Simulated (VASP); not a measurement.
All values below come from LDA (Ceperley-Alder, Perdew-Zunger), VASP's LDA PAW potentials (set 64) (plane waves; VASP 6.6.1).

VASP ran on this input.

**POSCAR**
```
Rb2O2
1
   -2.0429599997     2.8922465503     3.4289345307
    2.0429599997    -2.8922465503     3.4289345307
    2.0429599997     2.8922465503    -3.4289345307
Rb O
2 2
Direct
  0.2549984069   0.2549984069   0.0000000000
  0.7450015931   0.7450015931   0.0000000000
  0.6281080774   0.0000000000   0.6281080774
  0.3718919226   0.0000000000   0.3718919226
```

File KPOINTS:
```
kpoints
0
G
6 6 6
0 0 0
```

INCAR:
```
LMAXMIX  =  4   # l cut-off of mixed one-centre charges
LREAL  =  .False.   # projection in real space or not
ISMEAR  =  0
SYSTEM  =  Rb2O2
NSW  =  60   # most ionic steps
ENCUT  =  520
NELM  =  100   # most electronic steps
ALGO  =  Normal
LWAVE  =  .False.
LASPH  =  .True.
ISIF  =  3   # ions, shape and volume
IBRION  =  2   # conjugate gradients
EDIFF  =  1E-6   # SCF stop (eV)
SIGMA  =  0.05
EDIFFG  =  -0.02   # ionic stop
PREC  =  Accurate
LCHARG  =  .False.
```

POTCAR, in this order: Rb_sv O (LDA.64 set). Program: vasp_std.

The run wrote:

File OSZICAR:
```
       N       E                     dE             d eps       ncg     rms          rms(c)
DAV:   1     0.199084116521E+03    0.19908E+03   -0.15248E+04  1748   0.145E+03
DAV:   2    -0.957411066832E+01   -0.20866E+03   -0.20231E+03  2644   0.295E+02
DAV:   3    -0.210697056594E+02   -0.11496E+02   -0.11461E+02  2513   0.748E+01
DAV:   4    -0.213185809474E+02   -0.24888E+00   -0.24861E+00  2675   0.852E+00
DAV:   5    -0.213223353587E+02   -0.37544E-02   -0.37542E-02  2369   0.979E-01    0.109E+01
DAV:   6    -0.182516226303E+02    0.30707E+01   -0.99588E+00  2269   0.232E+01    0.689E+00
DAV:   7    -0.180433386131E+02    0.20828E+00   -0.80477E-01  2256   0.593E+00    0.363E+00
DAV:   8    -0.179473964077E+02    0.95942E-01   -0.18342E-01  1897   0.333E+00    0.599E-01
DAV:   9    -0.179450443499E+02    0.23521E-02   -0.48948E-02  2247   0.118E+00    0.287E-01
DAV:  10    -0.179454898810E+02   -0.44553E-03   -0.15444E-02  2014   0.717E-01    0.149E-01
DAV:  11    -0.179451880138E+02    0.30187E-03   -0.49895E-03  2018   0.388E-01    0.525E-02
DAV:  12    -0.179451687057E+02    0.19308E-04   -0.49551E-04  2230   0.131E-01    0.137E-02
DAV:  13    -0.179451780495E+02   -0.93438E-05   -0.17673E-05  2062   0.274E-02    0.757E-03
DAV:  14    -0.179451783174E+02   -0.26795E-06   -0.90690E-06  2041   0.165E-02
   1 F= -.17945178E+02 E0= -.17945178E+02  d E =-.179452E+02
       N       E                     dE             d eps       ncg     rms          rms(c)
DAV:   1    -0.179458297316E+02   -0.65168E-03   -0.42561E-02  1909   0.160E+00    0.144E-01
DAV:   2    -0.179454193868E+02    0.41034E-03   -0.14102E-03  2079   0.266E-01    0.728E-02
DAV:   3    -0.179452444255E+02    0.17496E-03   -0.30514E-04  2318   0.121E-01    0.218E-02
DAV:   4    -0.179452379050E+02    0.65205E-05   -0.55546E-05  2836   0.423E-02    0.859E-03
DAV:   5    -0.179452371929E+02    0.71209E-06   -0.44871E-06  1982   0.144E-02
   2 F= -.17945237E+02 E0= -.17945237E+02  d E =-.588755E-04
       N       E                     dE             d eps       ncg     rms          rms(c)
DAV:   1    -0.179453599698E+02   -0.12206E-03   -0.64923E-03  1905   0.624E-01    0.562E-02
DAV:   2    -0.179452983798E+02    0.61590E-04   -0.21610E-04  2081   0.104E-01    0.283E-02
DAV:   3    -0.179452720989E+02    0.26281E-04   -0.44704E-05  2340   0.467E-02    0.870E-03
DAV:   4    -0.179452709444E+02    0.11545E-05   -0.86859E-06  2595   0.170E-02    0.325E-03
DAV:   5    -0.179452708326E+02    0.11186E-06   -0.64081E-07  1015   0.562E-03
   3 F= -.17945271E+02 E0= -.17945271E+02  d E =-.925151E-04
       N       E                     dE             d eps       ncg     rms          rms(c)
DAV:   1    -0.179458617592E+02   -0.59081E-03   -0.37754E-02  1760   0.145E+00    0.142E-01
DAV:   2    -0.179455237005E+02    0.33806E-03   -0.12507E-03  2281   0.245E-01    0.610E-02
DAV:   3    -0.179454229661E+02    0.10073E-03   -0.13409E-04  2075   0.847E-02    0.247E-02
DAV:   4    -0.179454098564E+02    0.13110E-04   -0.53296E-05  2786   0.454E-02    0.751E-03
DAV:   5    -0.179454094993E+02    0.35705E-06   -0.42841E-06  1906   0.146E-02
   4 F= -.17945409E+02 E0= -.17945409E+02  d E =-.138667E-03
       N       E                     dE             d eps       ncg     rms          rms(c)
DAV:   1    -0.179467930912E+02   -0.13832E-02   -0.10938E-01  1748   0.247E+00    0.242E-01
DAV:   2    -0.179458103301E+02    0.98276E-03   -0.36250E-03  2249   0.418E-01    0.104E-01
DAV:   3    -0.179455183460E+02    0.29198E-03   -0.38978E-04  2048   0.144E-01    0.418E-02
DAV:   4    -0.179454807094E+02    0.37637E-04   -0.15399E-04  2770   0.770E-02    0.129E-02
DAV:   5    -0.179454797070E+02    0.10024E-05   -0.12752E-05  2049   0.250E-02    0.433E-03
DAV:   6    -0.179454794939E+02    0.21314E-06   -0.17770E-06  1231   0.107E-02
   5 F= -.17945479E+02 E0= -.17945479E+02  d E =-.208661E-03
```

### OUTCAR
```
------------------------ aborting loop because EDIFF is reached ----------------------------------------
  FORCE on cell =-STRESS in cart. coord.  units (eV):
  Direction    XX          YY          ZZ          XY          YZ          ZX
  --------------------------------------------------------------------------------------
  Total       -0.0420537     -0.0184317     -0.0498953     -0.0000000      0.0000000      0.0000000
  in kB       -0.8280411     -0.3629222     -0.9824421     -0.0000000      0.0000000      0.0000000
  external PRESSURE =      -0.7244685 kB  Pullay stress =       0.0000000 kB
  volume of cell :       81.37
      direct lattice vectors                 reciprocal lattice vectors
    -2.040546335  2.906100736  3.430409265     0.000000000  0.172051847  0.145755203
     2.040546335 -2.906100736  3.430409265     0.245032417  0.000000000  0.145755203
     2.040546335  2.906100736 -3.430409265     0.245032417  0.172051847  0.000000000
  FREE ENERGIE OF THE ION-ELECTRON SYSTEM (eV)
  ---------------------------------------------------
  free  energy   TOTEN  =       -17.9454794939 eV

  energy  without entropy=      -17.9454794939  energy(sigma->0) =      -17.94547949

 reached required accuracy - stopping structural energy minimisation
```
(Selected blocks of OUTCAR.)

CONTCAR:
```
Rb2O2
   1.00000000000000
    -2.0405463351587239    2.9061007364346034    3.4304092653160612
     2.0405463351587239   -2.9061007364346034    3.4304092653160612
     2.0405463351587239    2.9061007364346034   -3.4304092653160612
  Rb              O
     2     2
Direct
     0.2547907334585419    0.2547907334585419    0.0000000000000000
     0.7452092665414580    0.7452092665414580    0.0000000000000000
     0.6276270468525845    0.0000000000000000    0.6276270468525845
     0.3723729531474155    0.0000000000000000    0.3723729531474155
```

The structure comes from a computed database's Rb2O2 entry (Immm); how it stands against other phases isn't given here. This run relaxes it. Symmetry was kept, so distortions that lower it aren't found. The start is the result of an earlier pass.
